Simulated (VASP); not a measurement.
OSZICAR of a VASP run on I:

**OSZICAR**
```
       N       E                     dE             d eps       ncg     rms           ort
SDA:   1    -0.172520390948E+00   -0.17252E+00    0.00000E+00     8   0.479E-02   0.000E+00
CGA:   2    -0.173822982283E+00   -0.13026E-02   -0.13021E-02     8   0.139E-02   0.554E-05
CGA:   3    -0.174011830205E+00   -0.18885E-03   -0.18899E-03     8   0.105E-02   0.723E-05
CGA:   4    -0.174182514150E+00   -0.17068E-03   -0.17119E-03     8   0.181E-03   0.133E-04
CGA:   5    -0.174231633779E+00   -0.49120E-04   -0.48665E-04     8   0.393E-04   0.654E-05
CGA:   6    -0.174241605032E+00   -0.99713E-05   -0.99221E-05     8   0.465E-04   0.122E-05
CGA:   7    -0.174247178545E+00   -0.55735E-05   -0.56331E-05     8   0.115E-04   0.647E-06
CGA:   8    -0.174250857467E+00   -0.36789E-05   -0.36353E-05     8   0.363E-05   0.389E-06
CGA:   9    -0.174251576584E+00   -0.71912E-06   -0.72034E-06     8   0.375E-05   0.551E-07
   1 F= -.17425158E+00 E0= -.17039503E+00  d E =-.771310E-02  mag=     1.0000
```

**Question.** Which electronic solver shows in the log?

**Answer.** It is steepest descent (the opening step of the all-band solvers) and then all-band conjugate gradients (ALGO = All or Conjugate). The INCAR had ALGO = All.

**Question.** How was spin treated?

**Answer.** Collinear spin (ISPIN = 2): the summary line carries one mag value, 1.00 μB in the cell.

**Question.** Can the final energy be trusted as converged?

**Answer.** Self-consistency was reached. It stopped with EDIFF = 1E-6, NELM = 200 (PBEsol GGA, plane waves, VASP's PBE PAW potentials (set 64)). The atom may not be in its lowest state, since the minority-spin p hole is spread evenly over three levels (each about 0.67 filled).

The cell is a free atom in a box. The total moment is imposed (NUPDOWN = 1) and matches the one unpaired electron of iodine's ground state. A solution with whole p occupations could lie lower.
